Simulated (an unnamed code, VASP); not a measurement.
# Cross-check of C ((8,8) graphene nanotube bundle) between VASP and the unnamed code

Wanted: the spread between two codes on one cell, functional and k mesh. Of the first pair: The structure shown is the start of the unnamed-code relaxation below; VASP solves that cell, so the two are compared at the walk's first step.

Method: plane waves, with VASP 6.6.1 beside it; PBEsol, in the unnamed code.

### Step 1. The starting structure

The cell holds 192 atoms: 192 C. Its edges and angles: a = 14.150 Å, b = 14.150 Å, c = 14.760 Å, α = 90.0°, β = 90.0°, γ = 120.0°. It derives from C (graphene). As first built, before any earlier steps moved the atoms or strained the cell (in the runner's words): graphene sheet (a = 2.46 A) rolled into an (8,8) tube of diameter 10.85 A, 6 periods, hexagonal bundle with 3.3 A between walls; every coordinate displaced by a Gaussian of 0.05 A. The structure's axis is c.

### Step 2. The unnamed code: relaxation, PBEsol

The unnamed code runs on its default PAW (the set named soft_2) files.

The two programs are compared at the cell with which this relaxation starts, whose forces are those of its first step.

input.yaml reads:

```yaml
crystal:
  lattice:
    - [14.15015, 0.0, 0.0]
    - [-7.07508, 12.25439, 0.0]
    - [0.0, 0.0, 14.76]
  atoms:
    - { symbol: C, position: [0.41172, 0.06019, 0.08426] }
    - { symbol: C, position: [0.4243, 0.1074, 0.99338] }
    - { symbol: C, position: [0.4503, 0.21972, 0.99839] }
    - { symbol: C, position: [0.43639, 0.26824, 0.07938] }
    - { symbol: C, position: [0.40716, 0.35638, 0.0873] }
    - { symbol: C, position: [0.38262, 0.38454, 0.0019] }
    - { symbol: C, position: [0.31311, 0.4262, 0.00538] }
    - { symbol: C, position: [0.27578, 0.44027, 0.08365] }
    - { symbol: C, position: [0.16488, 0.43807, 0.08817] }
    - { symbol: C, position: [0.11041, 0.42159, 0.16685] }
    - { symbol: C, position: [0.99571, 0.37598, 0.99819] }
    - { symbol: C, position: [0.93787, 0.3487, 0.08548] }
    - { symbol: C, position: [0.82697, 0.27093, 0.08544] }
    - { symbol: C, position: [0.78071, 0.22536, 0.16194] }
    - { symbol: C, position: [0.69472, 0.11884, 0.99756] }
    - { symbol: C, position: [0.647, 0.05858, 0.08366] }
    - { symbol: C, position: [0.58903, 0.93713, 0.08326] }
    - { symbol: C, position: [0.57937, 0.88915, 0.00457] }
    - { symbol: C, position: [0.56578, 0.7803, 0.00405] }
    - { symbol: C, position: [0.56375, 0.73132, 0.08467] }
    - { symbol: C, position: [0.59339, 0.64968, 0.07937] }
    - { symbol: C, position: [0.61664, 0.62049, 0.99731] }
    - { symbol: C, position: [0.69279, 0.58006, 0.17315] }
    - { symbol: C, position: [0.73024, 0.55507, 0.08154] }
    - { symbol: C, position: [0.83472, 0.56346, 0.08477] }
    - { symbol: C, position: [0.89117, 0.57626, 0.00038] }
    - { symbol: C, position: [0.00294, 0.61678, 0.16691] }
    - { symbol: C, position: [0.06196, 0.65593, 0.08348] }
    - { symbol: C, position: [0.17375, 0.73585, 0.0828] }
    - { symbol: C, position: [0.22137, 0.78528, 0.00316] }
[... 156 atom lines left out ...]
    - { symbol: C, position: [0.00347, 0.62288, 0.00229] }
    - { symbol: C, position: [0.06451, 0.65929, 0.91799] }
    - { symbol: C, position: [0.16574, 0.73183, 0.91592] }
    - { symbol: C, position: [0.2156, 0.77649, 0.83251] }
    - { symbol: C, position: [0.32169, 0.88542, 0.99937] }
    - { symbol: C, position: [0.35512, 0.94186, 0.91864] }
kpoints:
  mp_grid: { grid: [1, 1, 1] }
hamiltonian:
  xc: pbesol
scf:
  occupations: { method: gaussian, width: 0.05 }
output:
  forces: true
relax:
  f_tol: 0.05
  max_steps: 120
```

Run with:

```sh
> dft run input.yaml --threads 8 --pin off --max-ram 15872MiB --backend cpu --events-out ev --progress --plain --runs-dir out
```

Numbers of over 12 decimals in the logs are rounded to 6 here.

Log:

```text
Engine: dft, aarch64-unknown-linux-gnu
Pseudopotentials: kind: paw
Pseudopotential: C, paw, valence charge 4, recommended cutoff 420 eV (normal), C.paw
Functional definition: PBEsol
  exchange = pbesol_x
  correlation = pbesol_c
Crystal: 192 atoms, lattice volume = 2559.406 Å³
Basis set: ecut = 420 eV, 49963 PW (Γ), exchange–correlation on 192×192×200 points (8 copies of the dense FFT grid, shifted against one another)
Bands: 576, of which v1, the nominal top of the filled ones, is band 384 counted from 1 (383 counted from 0)
Symmetry: 1 space group operations
Space group: P1 (ITA 1), of the structure as read, at distance tolerance 1.4e-4 Å
k-points: 1
Non-local potential: C, projectors of the file, l = 0: 2, l = 1: 2, l = 2: 1
PAW form: soft (Blöchl's): semilocal exchange-correlation on the pseudo side does not see the compensation charge
PAW frozen core: C, regenerated for the run's functional, and the local potential with it (the file was generated under x = pbe(κ = 0.804, μ = 0.219515), c = pbe(β = 0.066725))
PAW one-centre angular grid: C, 110 points (default); XC on 64 Gauss nodes
Initial density: superposition of atomic densities (neutral atoms: chi_scale 0, normalization atom), corrected by the library's trained network
Initial wavefunctions: pseudopotential atomic-orbital guess
Functional: x = pbesol(κ = 0.804, μ = 0.123457), c = pbesol(β = 0.046)
SCF iter   1: F=—  HF=-47314.312289 eV  |F-HF|=—  |Δ(HF+E_count)|=         —  Δρ=4.96e-3  dr2=1.06e0  ethr=1.77e-3  ⟨swp⟩=7.0  Hψ=2895  notcnv=0  defer=159
preconditioner: auto → Resta (q_TF=auto, 2.232 Å⁻¹)  ε∞=2.8  [insulator: Δε(μ)=0.279 eV  Ē_g=14.984 eV  σ=0.050 eV  W_gap=1.00  n_scr=466 (ndim 8)  ℏωp=20.3 eV  f_vac=0.336  D(μ)=0.02/eV (n_scr^D=0)  ε∞_Penn≈2.8  vacuum switching on, ρ_ref=1.6e-2 e/Å³]
SCF iter   2: F=—  HF=-47314.193492 eV  |F-HF|=—  |Δ(HF+E_count)|=   1.19e-1  Δρ=2.11e-3  dr2=1.11e-1  ethr=1.38e-4  ⟨swp⟩=3.0  Hψ=921  notcnv=0  defer=182
SCF iter   3: F=—  HF=-47314.234644 eV  |F-HF|=—  |Δ(HF+E_count)|=   4.12e-2  Δρ=9.08e-4  dr2=5.43e-2  ethr=1.44e-5  ⟨swp⟩=2.0  Hψ=691  notcnv=0  defer=182
SCF iter   4: F=—  HF=-47314.242103 eV  |F-HF|=—  |Δ(HF+E_count)|=   7.46e-3  Δρ=4.91e-4  dr2=1.77e-2  ethr=7.07e-6  ⟨swp⟩=2.0  Hψ=872  notcnv=0  defer=182
SCF iter   5: F=—  HF=-47314.245708 eV  |F-HF|=—  |Δ(HF+E_count)|=   3.61e-3  Δρ=2.02e-4  dr2=1.30e-3  ethr=2.30e-6  ⟨swp⟩=2.0  Hψ=463  notcnv=0  defer=182
SCF iter   6: F=—  HF=-47314.247721 eV  |F-HF|=—  |Δ(HF+E_count)|=   2.01e-3  Δρ=7.33e-5  dr2=3.54e-4  ethr=1.69e-7  ⟨swp⟩=2.0  Hψ=619  notcnv=0  defer=182
SCF iter   7: F=—  HF=-47314.247818 eV  |F-HF|=—  |Δ(HF+E_count)|=   9.65e-5  Δρ=3.78e-5  dr2=1.06e-4  ethr=4.61e-8  ⟨swp⟩=2.0  Hψ=626  notcnv=0  defer=182
SCF iter   8: F=-47314.247852 eV  HF=-47314.247861 eV  |F-HF|=9.35e-6  |Δ(HF+E_count)|=   4.34e-5  Δρ=2.01e-5  dr2=3.27e-5  ethr=8.14e-9  ⟨swp⟩=2.0  Hψ=1540  notcnv=0
SCF 1 converged in 8 iterations: F = -47314.247852 eV  dr2 = 3.27e-5
  greatest PAW one-centre occupation: 0.721 electrons in one spin orbital (limit 2), on the C atom at site 112 (counted from 0), in its partial waves of l = 0
relax step   1: F+E_penalty+E_count = -47314.24785160 eV  Δ(F+E_penalty+E_count) = +0.000e0 eV  max|allowed force component| = 1.439e1 eV/Å  Δτ_max = 0.0000 Å  (8 SCF iters, dr2 threshold 6.25e-5 eV, accepted)
Initial density: handed on by an earlier stage of this run
Initial wavefunctions: those handed on with the density
iter 1 solved again at ethr=1.19e-3 eV; its pass at ethr=3.10e-3 eV (dr2=9.11e0 eV) is discarded
SCF iter   1: F=—  HF=-47345.864153 eV  |F-HF|=—  |Δ(HF+E_count)|=         —  Δρ=2.17e-2  dr2=9.12e0  ethr=1.19e-3  ⟨swp⟩=1.0  Hψ=2375  notcnv=0  defer=183
preconditioner: auto → Resta (q_TF=auto, 2.232 Å⁻¹)  ε∞=2.9  [insulator: Δε(μ)=0.289 eV  Ē_g=14.855 eV  σ=0.050 eV  W_gap=1.00  n_scr=466 (ndim 8)  ℏωp=20.3 eV  f_vac=0.333  D(μ)=0.01/eV (n_scr^D=0)  ε∞_Penn≈2.9  vacuum switching on, ρ_ref=1.6e-2 e/Å³]
SCF iter   2: F=—  HF=-47343.255689 eV  |F-HF|=—  |Δ(HF+E_count)|=    2.61e0  Δρ=8.99e-3  dr2=9.74e-1  ethr=1.19e-3  ⟨swp⟩=2.0  Hψ=690  notcnv=0  defer=183
SCF iter   3: F=—  HF=-47342.988931 eV  |F-HF|=—  |Δ(HF+E_count)|=   2.67e-1  Δρ=2.70e-3  dr2=1.44e-1  ethr=1.27e-4  ⟨swp⟩=2.0  Hψ=698  notcnv=0  defer=183
SCF iter   4: F=—  HF=-47342.976558 eV  |F-HF|=—  |Δ(HF+E_count)|=   1.24e-2  Δρ=8.27e-4  dr2=8.28e-2  ethr=1.88e-5  ⟨swp⟩=3.0  Hψ=786  notcnv=0  defer=183
SCF iter   5: F=—  HF=-47342.967380 eV  |F-HF|=—  |Δ(HF+E_count)|=   9.18e-3  Δρ=3.40e-4  dr2=6.37e-3  ethr=1.08e-5  ⟨swp⟩=1.0  Hψ=576  notcnv=0  defer=183
SCF iter   6: F=—  HF=-47342.967041 eV  |F-HF|=—  |Δ(HF+E_count)|=   3.40e-4  Δρ=1.22e-4  dr2=9.16e-4  ethr=8.29e-7  ⟨swp⟩=2.0  Hψ=622  notcnv=0  defer=183
[...]
- { symbol: C, position: [0.591687, 0.648996, 0.417014] }
    - { symbol: C, position: [0.617307, 0.616512, 0.333682] }
    - { symbol: C, position: [0.686605, 0.571137, 0.500411] }
    - { symbol: C, position: [0.730204, 0.559363, 0.417095] }
    - { symbol: C, position: [0.830297, 0.559422, 0.417033] }
    - { symbol: C, position: [0.885675, 0.571319, 0.333713] }
    - { symbol: C, position: [0.000417901, 0.616926, 0.500432] }
    - { symbol: C, position: [0.058464, 0.649439, 0.417071] }
    - { symbol: C, position: [0.170073, 0.730945, 0.417077] }
    - { symbol: C, position: [0.222329, 0.779418, 0.333763] }
    - { symbol: C, position: [0.313880, 0.886065, 0.500404] }
    - { symbol: C, position: [0.352134, 0.943326, 0.417091] }
    - { symbol: C, position: [0.409826, 0.058686, 0.583744] }
    - { symbol: C, position: [0.428749, 0.115905, 0.500418] }
    - { symbol: C, position: [0.443824, 0.222567, 0.500345] }
    - { symbol: C, position: [0.439732, 0.270807, 0.583732] }
    - { symbol: C, position: [0.409285, 0.352002, 0.583772] }
    - { symbol: C, position: [0.383781, 0.384659, 0.500439] }
    - { symbol: C, position: [0.314303, 0.429830, 0.500356] }
    - { symbol: C, position: [0.270665, 0.441549, 0.583680] }
    - { symbol: C, position: [0.170654, 0.441565, 0.583723] }
    - { symbol: C, position: [0.115382, 0.429855, 0.667116] }
    - { symbol: C, position: [1.000640, 0.384468, 0.500281] }
    - { symbol: C, position: [0.942574, 0.351840, 0.583665] }
[...]
- { symbol: C, position: [0.830306, 0.559637, 0.917034] }
    - { symbol: C, position: [0.885742, 0.571493, 0.833719] }
    - { symbol: C, position: [0.000360366, 0.616935, 0.000439259] }
    - { symbol: C, position: [0.058480, 0.649592, 0.917106] }
    - { symbol: C, position: [0.170057, 0.730966, 0.917092] }
    - { symbol: C, position: [0.222438, 0.779288, 0.833746] }
    - { symbol: C, position: [0.313999, 0.886025, 1.000437] }
    - { symbol: C, position: [0.352271, 0.943227, 0.917076] }
```

Wall time 81 s (8 threads of Arm Neoverse V2, shared host); peak memory 3.7 GiB.

### Step 3. VASP: single point, PBEsol, start cell, pair 1

The same cell, functional, mesh and smearing now go to VASP, with its own data sets.

Lines of VASP's logs that name or quote its potential files are left out.

INCAR reads:

```
SYSTEM = C
PREC = Accurate
ENCUT = 520
EDIFF = 1E-06
NELM = 120
ISMEAR = 0
SIGMA = 0.05
LREAL = Auto
ALGO = Normal
GGA = PS
NBANDS = 518
LORBIT = 11
LWAVE = .FALSE.
LCHARG = .FALSE.
ISIF = 2
LASPH = .TRUE.
GGA_COMPAT = .FALSE.
EFERMI = MIDGAP
```

POSCAR reads:

```
C
1.0
   14.1501500000      0.0000000000      0.0000000000
   -7.0750800000     12.2543900000      0.0000000000
    0.0000000000      0.0000000000     14.7600000000
C
192
Direct
    0.4117238218      0.0601906745      0.0842615176
    0.4242959394      0.1073982467      0.9933807588
    0.4503002879      0.2197171789      0.9983875339
    0.4363917918      0.2682385659      0.0793766938
    0.4071621677      0.3563784081      0.0872967480
    0.3826213472      0.3845397445      0.0018970190
    0.3131123671      0.4261982849      0.0053794038
    0.2757795651      0.4402667126      0.0836517615
    0.1648810423      0.4380715809      0.0881707317
    0.1104063667      0.4215876922      0.1668495935
    0.9957127926      0.3759795469      0.9981910569
    0.9378682948      0.3486995273      0.0854810298
    0.8269708720      0.2709314784      0.0854403794
    0.7807063210      0.2253559745      0.1619376694
    0.6947202502      0.1188390446      0.9975609756
    0.6470023307      0.0585830874      0.0836585366
    0.5890322601      0.9371335497      0.0832588076
    0.5793728444      0.8891507452      0.0045731707
    0.5657809017      0.7802999578      0.0040514905
    0.5637508272      0.7313215917      0.0846680217
    0.5933873100      0.6496773809      0.0793699187
    0.6166366517      0.6204878415      0.9973102981
    0.6927899426      0.5800615126      0.1731504065
    0.7302353052      0.5550663885      0.0815379404
    0.8347224931      0.5634633792      0.0847696477
    0.8911691443      0.5762587938      0.0003794038
    0.0029391489      0.6167830467      0.1669105691
    0.0619600855      0.6559282021      0.0834823848
    0.1737509304      0.7358505809      0.0827981030
    0.2213688911      0.7852777658      0.0031571816
[... 156 atom lines left out ...]
    0.0034711640      0.6228788214      0.0022899729
    0.0645103656      0.6592902625      0.9179878049
    0.1657394686      0.7318275328      0.9159214092
    0.2155964672      0.7764890786      0.8325067751
    0.3216875955      0.8854214694      0.9993699187
    0.3551215667      0.9418583871      0.9186382114
```

KPOINTS reads:

```
Automatic mesh
0
Gamma
1 1 1
0 0 0
```

The projector-augmented-wave data sets are C (PBE family, release 64).

Run with:

```sh
> export OMP_NUM_THREADS=3
> mpirun -np 1 vasp_gam
```

Log:

```text
[banner, memory and clock lines left out]
running    1 mpi-ranks, on    1 nodes
[...]
Offloading initialized ...    1 GPUs detected
[...]
|                                                                             |
|               ----> ADVICE to this user running VASP <----                  |
|                                                                             |
|     You enforced a specific xc type in the INCAR file but a different       |
|     [... a line on the potential file left out ...]
|     I HOPE YOU KNOW WHAT YOU ARE DOING!                                     |
|                                                                             |

 LDA part: xc-table for (Slater+PW92), standard interpolation
 POSCAR, INCAR and KPOINTS ok, starting setup
[...]
entering main loop
       N       E                     dE             d eps       ncg     rms          rms(c)
DAV:   1     0.743011500861E+04    0.74301E+04   -0.40607E+05  1036   0.140E+03
DAV:   2    -0.929142910872E+03   -0.83593E+04   -0.79035E+04  1568   0.341E+02
DAV:   3    -0.189643274859E+04   -0.96729E+03   -0.95356E+03  1232   0.123E+02
DAV:   4    -0.193035201547E+04   -0.33919E+02   -0.33774E+02  1312   0.255E+01
[...]
DAV:  18    -0.180146957379E+04   -0.57621E-04   -0.32003E-06  1040   0.335E-03    0.254E-03
DAV:  19    -0.180146959442E+04   -0.20629E-04   -0.23325E-06   960   0.227E-03    0.942E-04
DAV:  20    -0.180146959479E+04   -0.36808E-06   -0.16779E-07   824   0.723E-04
   1 F= -.18014696E+04 E0= -.18014696E+04  d E =-.264241E-04
```

OUTCAR, selected parts (step 3):

```text
  FREE ENERGIE OF THE ION-ELECTRON SYSTEM (eV)
  ---------------------------------------------------
  free  energy   TOTEN  =     -1801.4695947875 eV

  energy  without entropy=    -1801.4695683633  energy(sigma->0) =    -1801.46958158
```

The run ends at a pressure of 5.01 GPa, with forces up to 20 eV/Å.

### Step 4. Differences

Known differences besides the potentials themselves: the cutoff is 420 eV in the unnamed code and 520 eV in VASP (PREC = Accurate, projectors in real space); the unnamed code makes its cores anew for this functional, VASP keeps those of its PBE data sets. Total energies have different zeros and are not compared.

Forces on 7 of the 192 atoms, those with the largest forces and the largest differences (eV/Å; atoms numbered as in POSCAR):

```tsv
atom	unnamed code x, y, z	VASP x, y, z
C2	-0.659, 7.218, 10.021	-0.653, 7.226, 10.068
C45	-10.681, -10.389, -0.552	-10.745, -10.450, -0.532
C49	-0.744, 6.878, 11.064	-0.758, 6.871, 11.096
C50	1.455, -8.566, -8.656	1.452, -8.557, -8.686
C161	1.776, -6.546, -9.391	1.781, -6.556, -9.462
C164	13.693, -14.394, -1.534	13.812, -14.475, -1.544
C165	-12.844, 11.110, 0.963	-12.946, 11.193, 0.955
```

The forces differ by 18 meV/Å r.m.s., which is 0.5 % of the r.m.s. force of 3.355 eV/Å (both taken over all components). Where the cell holds vacuum, a pressure given here is an average over it and none of the material.

### Step 5. The unnamed code: relaxation, PBEsol

This run makes the geometry at which the two programs are then compared.

The structure compared here is the end of the unnamed-code relaxation.

This is the run of step 2 again, met here at its other cell.

### Step 6. VASP: single point, PBEsol, relaxed atoms in a fixed cell, pair 2

The same cell, functional, mesh and smearing now go to VASP, with its own data sets.

INCAR is that of step 3.

POSCAR reads:

```
C
1.0
   14.1501500000      0.0000000000      0.0000000000
   -7.0750800000     12.2543900000      0.0000000000
    0.0000000000      0.0000000000     14.7600000000
C
192
Direct
    0.4098900000      0.0586400000      0.0837600000
    0.4288100000      0.1158000000      0.0004200000
    0.4437900000      0.2224400000      0.0003800000
    0.4398100000      0.2708700000      0.0836600000
    0.4093500000      0.3521100000      0.0837100000
    0.3836200000      0.3844900000      0.0003800000
    0.3143000000      0.4298200000      0.0003300000
    0.2708000000      0.4416900000      0.0836600000
    0.1707400000      0.4417000000      0.0837500000
    0.1152900000      0.4297600000      0.1670500000
    0.0006900000      0.3844700000      0.0003600000
    0.9425500000      0.3518900000      0.0836800000
    0.8309800000      0.2703100000      0.0837400000
    0.7786900000      0.2218700000      0.1670500000
    0.6873500000      0.1151300000      0.0003300000
    0.6490100000      0.0578900000      0.0836800000
    0.5913400000      0.9425000000      0.0836600000
    0.5724200000      0.8852700000      0.0003400000
    0.5572600000      0.7785900000      0.0003600000
    0.5611800000      0.7302000000      0.0836900000
    0.5914900000      0.6488500000      0.0836700000
    0.6171700000      0.6164200000      0.0003500000
    0.6865900000      0.5711800000      0.1670700000
    0.7301800000      0.5594000000      0.0837400000
    0.8303000000      0.5595200000      0.0837000000
    0.8857100000      0.5715200000      0.0003900000
    0.0003900000      0.6168700000      0.1670500000
    0.0585000000      0.6494500000      0.0837400000
    0.1701100000      0.7309300000      0.0837500000
    0.2224300000      0.7793500000      0.0004500000
[... 156 atom lines left out ...]
    0.0003600000      0.6169400000      0.0004400000
    0.0584800000      0.6495900000      0.9171100000
    0.1700600000      0.7309700000      0.9170900000
    0.2224400000      0.7792900000      0.8337500000
    0.3140000000      0.8860200000      0.0004400000
    0.3522700000      0.9432300000      0.9170800000
```

KPOINTS is that of step 3.

Log:

```text
[banner, memory and clock lines left out]
running    1 mpi-ranks, on    1 nodes
[...]
Offloading initialized ...    1 GPUs detected
[...]
[... a notice as in an earlier step ...]

 LDA part: xc-table for (Slater+PW92), standard interpolation
 POSCAR, INCAR and KPOINTS ok, starting setup
[...]
entering main loop
       N       E                     dE             d eps       ncg     rms          rms(c)
DAV:   1     0.739284677888E+04    0.73928E+04   -0.40542E+05  1036   0.140E+03
DAV:   2    -0.963043072442E+03   -0.83559E+04   -0.78947E+04  1576   0.340E+02
DAV:   3    -0.192371512605E+04   -0.96067E+03   -0.94731E+03  1256   0.121E+02
DAV:   4    -0.195691272499E+04   -0.33198E+02   -0.33079E+02  1288   0.240E+01
[...]
DAV:  17    -0.183753039542E+04   -0.57110E-04   -0.46797E-06   968   0.279E-03    0.235E-03
DAV:  18    -0.183753040336E+04   -0.79429E-05   -0.12668E-06   840   0.138E-03    0.141E-03
DAV:  19    -0.183753040336E+04   -0.97498E-09   -0.12628E-07   720   0.481E-04
   1 F= -.18375304E+04 E0= -.18375304E+04  d E =-.207038E-06
```

From OUTCAR (step 6):

```text
  FREE ENERGIE OF THE ION-ELECTRON SYSTEM (eV)
  ---------------------------------------------------
  free  energy   TOTEN  =     -1837.5304033621 eV

  energy  without entropy=    -1837.5304031551  energy(sigma->0) =    -1837.53040326
```

The run ends at a pressure of 0.98 GPa, with forces up to 0.048 eV/Å.

### Step 7. Side by side

Compared:

```tsv
quantity	unnamed code	VASP	difference
gap on the k mesh (eV)	0.362	0.363	-0.001
```

The largest component of a force difference here is 21 meV/Å. A gap on the mesh is an upper bound, since the band edges may lie between its points. Where the cell holds vacuum, a pressure given here is an average over it and none of the material.

### Step 8. Outcome

```
r.m.s. force difference (single point, PBEsol, start cell, pair 1)                            : 0.54 % of the r.m.s. force
difference in gap on the k mesh (single point, PBEsol, relaxed atoms in a fixed cell, pair 2) : -7.0e-4 eV
r.m.s. force difference (single point, PBEsol, relaxed atoms in a fixed cell, pair 2)         : 7.9 meV/Å
```

What this shows: The r.m.s. force difference is 7.9 meV/Å (single point, PBEsol, relaxed atoms in a fixed cell, pair 2), within the 12 meV/Å picked in this series as the mark of a large difference. How closely two codes agree says nothing of how well the functional describes the real material.

[Lines on the potential files, build, host, timing and source positions are cut from VASP's logs without a mark.]

[Logs are printed without paths, hosts, clocks, repeated set-up lines and the standing remarks that a program may print on its own settings, such as how far it seeks lower states.]

[Hosts, paths, dates, database ids (printed as entryN), source tags and the programs' standing remarks are cut or masked in the printed files.]

[VASP runs that did not converge can be left out without a line of their own.]
